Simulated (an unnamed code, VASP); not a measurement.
# SbPt14 (Pt(110)-(1x3)-Sb surface alloy): VASP beside the unnamed code

Aim: how closely do two programs agree when they are given the same cell, functional and k mesh? Of the first pair: The structure shown is the start of the unnamed-code relaxation below; VASP solves that cell, so the two are compared at the walk's first step.

Calculated with the unnamed code; plane waves, with VASP 6.6.1 beside it; PBE with D3(BJ).

### Step 1. The structure

The cell holds 15 atoms: 14 Pt and 1 Sb. Its edges and angles: a = 11.760 Å, b = 2.772 Å, c = 22.892 Å, α = 90.0°, β = 90.0°, γ = 90.0°. Vacuum lies along c.

### Step 2. The unnamed code: relaxation, PBE with D3(BJ)

The unnamed code runs on its default PAW (the set named soft_2) files.

The two programs are compared at the cell with which this relaxation starts, whose forces are those of its first step.

input.yaml

```yaml
crystal:
  lattice:
    - [11.76, 0.0, 0.0]
    - [0.0, 2.7718585823, 0.0]
    - [0.0, 0.0, 22.8917171645]
  atoms:
    - { symbol: Pt, position: [0.0, 0.0, 0.3713133418] }
    - { symbol: Pt, position: [0.33333333, 0.0, 0.3713133418] }
    - { symbol: Pt, position: [0.66666667, 0.0, 0.3713133418] }
    - { symbol: Pt, position: [0.16666667, 0.5, 0.4318561696] }
    - { symbol: Pt, position: [0.5, 0.5, 0.4318561696] }
    - { symbol: Pt, position: [0.83333333, 0.5, 0.4318561696] }
    - { symbol: Pt, position: [0.0, 0.0, 0.4923989975] }
    - { symbol: Pt, position: [0.33333333, 0.0, 0.4923989975] }
    - { symbol: Pt, position: [0.66666667, 0.0, 0.4923989975] }
    - { symbol: Pt, position: [0.16666667, 0.5, 0.5529418253] }
    - { symbol: Pt, position: [0.5, 0.5, 0.5529418253] }
    - { symbol: Pt, position: [0.83333333, 0.5, 0.5529418253] }
    - { symbol: Pt, position: [0.0, 0.0, 0.6134846531] }
    - { symbol: Pt, position: [0.33333333, 0.0, 0.6134846531] }
    - { symbol: Sb, position: [0.66666667, 0.0, 0.6286866582] }
kpoints:
  mp_grid: { grid: [3, 10, 1] }
hamiltonian:
  xc: pbe
  dispersion: d3bj
scf:
  occupations: { method: fermi_dirac, width: 0.1 }
  convergence: { dr2_threshold: 1.0e-08 }
efield:
  axis: 3
  dipole_correction: true
  ramp_position: 0.97
  ramp_width: 0.06
relax:
  f_tol: 0.015
  max_steps: 90
  constraints: [{ sites: [0, 1, 2, 3, 4, 5] }]
output:
  write_potential: true
  write_density: true
  volumetric_format: npy
```

Started as:

```sh
$ dft run input.yaml --threads 4 --pin off --max-ram 12288MiB --backend cpu --events-out ev --progress --plain --runs-dir out
```

Numbers of over 12 decimals in the logs are rounded to 6 here.

Log:

```text
Engine: dft, aarch64-unknown-linux-gnu
Pseudopotentials: kind: paw
Pseudopotential: Pt, paw, valence charge 18, recommended cutoff 420 eV (normal), Pt.paw
Pseudopotential: Sb, paw, valence charge 15, recommended cutoff 420 eV (normal), Sb.paw
Functional definition: PBE
  parameter kappa = 0.804
  parameter beta = 0.066725
  exchange = pbe_x(kappa = kappa, mu = beta*pi^2/3)
  correlation = pbe_c(beta = beta)
Crystal: 15 atoms, lattice volume = 746.203 Å³
Basis set: ecut = 420 eV, 14631 PW (Γ), exchange–correlation on 160×40×320 points (8 copies of the dense FFT grid, shifted against one another)
Bands: 161, of which v1, the nominal top of the filled ones, is band 134 counted from 1 (133 counted from 0)
Symmetry: 4 space group operations
Space group: Pmm2 (ITA 25), of the structure as read, at distance tolerance 9.1e-5 Å
k-points: 12 of 30
Non-local potential: Pt, projectors of the file, l = 0: 3, l = 1: 2, l = 2: 2, l = 3: 1
Non-local potential: Sb, projectors of the file, l = 0: 2, l = 1: 2, l = 2: 2, l = 3: 2
PAW form: soft (Blöchl's): semilocal exchange-correlation on the pseudo side does not see the compensation charge
PAW one-centre angular grid: Pt, 590 points (default); XC on 64 Gauss nodes
PAW one-centre angular grid: Sb, 590 points (default); XC on 64 Gauss nodes
Initial density: superposition of atomic densities (neutral atoms: chi_scale 0, normalization atom), corrected by the library's trained network
Initial wavefunctions: pseudopotential atomic-orbital guess
Functional: x = pbe(κ = 0.804, μ = 0.219515), c = pbe(β = 0.066725)
SCF iter   1: F=—  HF=-181808.147646 eV  |F-HF|=—  |Δ(HF+E_count)|=         —  Δρ=7.79e-3  dr2=3.01e0  ethr=1.77e-3  p=0.094 e·Å  D=2.28e-2 V/Å  ΔV_dip=-0.52 eV  dr2_dipole=2.95e-1  V_vac-E_F(+/−)=4.45/4.97 eV  ⟨swp⟩=7.7  Hψ=8132  notcnv=0  defer=92
efield: sawtooth ramp at fractional position 0.9700 (set: `efield.ramp_position`, or a place that a band, a saddle search or an elastic batch's reference lends), width 0.0600; the density the first Hamiltonian is built on has a dipole p = 0.094 e·Å; the dipole correction subtracts the counter field D = 2.28e-2 V/Å, which shifts the + side's vacuum level by -0.52 eV against the − side's; the planar-averaged density in the ramp window peaks in size at 4.0e-6 e/Å³
preconditioner: auto → LDOS  [metal: Δε(μ)=0.002 eV  Ē_g=6.873 eV  σ=0.100 eV  W_gap=0.01  n_scr=126 (ndim 8)  ℏωp=16.4 eV  f_vac=0.615  D(μ)=25.38/eV (n_scr^D=172)  β→1.0]
SCF iter   2: F=—  HF=-181808.083517 eV  |F-HF|=—  |Δ(HF+E_count)|=   6.41e-2  Δρ=5.09e-3  dr2=2.92e-1  ethr=1.13e-3  p=0.104 e·Å  D=2.51e-2 V/Å  ΔV_dip=-0.58 eV  dr2_dipole=9.92e-3  V_vac-E_F(+/−)=4.71/5.28 eV  ⟨swp⟩=2.1  Hψ=2368  notcnv=0  defer=125
SCF iter   3: F=—  HF=-181808.059798 eV  |F-HF|=—  |Δ(HF+E_count)|=   2.37e-2  Δρ=1.79e-3  dr2=1.40e-1  ethr=1.10e-4  p=0.106 e·Å  D=2.58e-2 V/Å  ΔV_dip=-0.59 eV  dr2_dipole=6.20e-3  V_vac-E_F(+/−)=4.64/5.24 eV  ⟨swp⟩=2.0  Hψ=2831  notcnv=0  defer=125
SCF iter   4: F=—  HF=-181808.051807 eV  |F-HF|=—  |Δ(HF+E_count)|=   7.99e-3  Δρ=8.31e-4  dr2=1.21e-2  ethr=5.23e-5  p=0.111 e·Å  D=2.69e-2 V/Å  ΔV_dip=-0.62 eV  dr2_dipole=5.73e-5  V_vac-E_F(+/−)=4.69/5.31 eV  ⟨swp⟩=1.9  Hψ=2107  notcnv=0  defer=125
SCF iter   5: F=—  HF=-181808.052080 eV  |F-HF|=—  |Δ(HF+E_count)|=   2.73e-4  Δρ=3.96e-4  dr2=2.94e-3  ethr=4.55e-6  p=0.113 e·Å  D=2.73e-2 V/Å  ΔV_dip=-0.62 eV  dr2_dipole=8.55e-5  V_vac-E_F(+/−)=4.69/5.32 eV  ⟨swp⟩=2.2  Hψ=2707  notcnv=0  defer=125
SCF iter   6: F=—  HF=-181808.052037 eV  |F-HF|=—  |Δ(HF+E_count)|=   4.28e-5  Δρ=1.76e-4  dr2=7.52e-4  ethr=1.10e-6  p=0.113 e·Å  D=2.75e-2 V/Å  ΔV_dip=-0.63 eV  dr2_dipole=9.01e-6  V_vac-E_F(+/−)=4.69/5.32 eV  ⟨swp⟩=2.0  Hψ=2568  notcnv=0  defer=125
SCF iter   7: F=—  HF=-181808.051993 eV  |F-HF|=—  |Δ(HF+E_count)|=   4.46e-5  Δρ=7.80e-5  dr2=9.86e-5  ethr=2.81e-7  p=0.114 e·Å  D=2.75e-2 V/Å  ΔV_dip=-0.63 eV  dr2_dipole=5.78e-8  V_vac-E_F(+/−)=4.69/5.32 eV  ⟨swp⟩=2.0  Hψ=2558  notcnv=0  defer=125
SCF iter   8: F=—  HF=-181808.052021 eV  |F-HF|=—  |Δ(HF+E_count)|=   2.88e-5  Δρ=3.38e-5  dr2=2.44e-5  ethr=3.69e-8  p=0.113 e·Å  D=2.75e-2 V/Å  ΔV_dip=-0.63 eV  dr2_dipole=7.22e-9  V_vac-E_F(+/−)=4.70/5.33 eV  ⟨swp⟩=2.2  Hψ=2706  notcnv=0  defer=125
SCF iter   9: F=—  HF=-181808.052023 eV  |F-HF|=—  |Δ(HF+E_count)|=   1.54e-6  Δρ=1.58e-5  dr2=5.09e-6  ethr=9.13e-9  p=0.113 e·Å  D=2.75e-2 V/Å  ΔV_dip=-0.63 eV  dr2_dipole=9.51e-8  V_vac-E_F(+/−)=4.70/5.32 eV  ⟨swp⟩=2.0  Hψ=2669  notcnv=0  defer=125
SCF iter  10: F=—  HF=-181808.051516 eV  |F-HF|=—  |Δ(HF+E_count)|=   5.06e-4  Δρ=6.89e-6  dr2=7.38e-7  ethr=1.91e-9  p=0.113 e·Å  D=2.75e-2 V/Å  ΔV_dip=-0.63 eV  dr2_dipole=5.49e-9  V_vac-E_F(+/−)=4.70/5.32 eV  ⟨swp⟩=2.0  Hψ=2534  notcnv=0  defer=122
[...]
E_aug_tail   = 0.002762  (compensation charges beyond the density's cutoff)
  E_efield     = 0.001265  (sawtooth field / dipole correction)
  E_vefield    = 1.108526  (∫n·V_field dr)
  E_ewald      = 146039.995779
  E_disp       = -7.722392  (pairwise vdW)
  E_smearing   = -0.796454  (= −TS)
  E_closure    = -0.000000  (closes the sum)
  Σ components = -181808.610870   (vs F -181808.610870, Δ=0.00e0)
--- Forces (eV/Å), atoms counted from 1 ---
  atom   1  Pt     0.04643376     0.00000000     0.82868465
  atom   2  Pt    -0.04643376     0.00000000     0.82868465
  atom   3  Pt     0.00000000     0.00000000     0.55986494
  atom   4  Pt     0.00000000     0.00000000    -0.97895133
  atom   5  Pt     0.33576613     0.00000000    -0.61708575
  atom   6  Pt    -0.33576613     0.00000000    -0.61708575
  atom   7  Pt     0.00877680     0.00000000    -0.00410437
  atom   8  Pt    -0.00877680     0.00000000    -0.00410437
  atom   9  Pt     0.00000000     0.00000000     0.00631730
  atom  10  Pt     0.00000000     0.00000000    -0.00705984
  atom  11  Pt     0.00346501     0.00000000     0.00059119
  atom  12  Pt    -0.00346501     0.00000000     0.00059119
  atom  13  Pt     0.00240123     0.00000000     0.00209090
  atom  14  Pt    -0.00240123     0.00000000     0.00209090
  atom  15  Sb     0.00000000     0.00000000    -0.00052492
  max |Σ_I F_I| component: 6.10e-7 eV/Å
--- Band table (eV; the first three rows and the last of 12) ---
  k-point 0: bands = [... 130 lower, 3.2890, 3.3647, 3.4054, 3.5167, 3.5175, 3.5641, 3.5774, 3.6153, ... 23 higher]
  k-point 1: bands = [... 130 lower, 3.0755, 3.3062, 3.3396, 3.4059, 3.4578, 3.4853, 3.5565, 3.6200, ... 23 higher]
  k-point 2: bands = [... 130 lower, 2.9989, 3.0829, 3.2869, 3.3104, 3.5139, 3.5815, 3.7933, 3.9818, ... 23 higher]
  k-point 11: bands = [... 130 lower, 3.8101, 3.8996, 3.9045, 4.5047, 4.9790, 5.0856, 5.5704, 5.6632, ... 23 higher]
--- Relaxed structure (6 steps of the walk, 6 accepted, 0 SCFs on fresh bases) ---
  F+E_penalty+E_count = -181808.61086982 eV   max|allowed force component| = 8.777e-3 eV/Å
  atoms:
    - { symbol: Pt, position: [1.6666666713405221e-9, 0.0, 0.371313] }
    - { symbol: Pt, position: [0.333333, 0.0, 0.371313] }
    - { symbol: Pt, position: [0.666667, 0.0, 0.371313] }
    - { symbol: Pt, position: [0.166667, 0.5, 0.431856] }
    - { symbol: Pt, position: [0.500000, 0.5, 0.431856] }
    - { symbol: Pt, position: [0.833333, 0.5, 0.431856] }
    - { symbol: Pt, position: [-0.0017357, 0.0, 0.491951] }
    - { symbol: Pt, position: [0.335069, 0.0, 0.491951] }
    - { symbol: Pt, position: [0.666667, 0.0, 0.494166] }
    - { symbol: Pt, position: [0.166667, 0.5, 0.557554] }
    - { symbol: Pt, position: [0.509716, 0.5, 0.561705] }
    - { symbol: Pt, position: [0.823617, 0.5, 0.561705] }
    - { symbol: Pt, position: [-0.00247964, 0.0, 0.608884] }
    - { symbol: Pt, position: [0.335813, 0.0, 0.608884] }
    - { symbol: Sb, position: [0.666667, 0.0, 0.626395] }
```

Wall time 4 min (4 threads of Arm Neoverse V2, shared host); peak memory 2.8 GiB.

In the SCF lines HF is the Harris–Foulkes energy and dr2 the Hartree energy of the density residual, in eV; the loop may stop once dr2 is under the threshold and the program's other checks hold. Hψ counts applications of the Hamiltonian.

(Continued in part 2 of 2.)

[Lines on the potential files, build, host, timing and source positions are cut from VASP's logs without a mark.]

[Logs are printed without paths, hosts, clocks, repeated set-up lines and the standing remarks that a program may print on its own settings, such as how far it seeks lower states.]

[Hosts, paths, dates, database ids (printed as entryN), source tags and the programs' standing remarks are cut or masked in the printed files.]

[VASP runs that did not converge can be left out without a line of their own.]
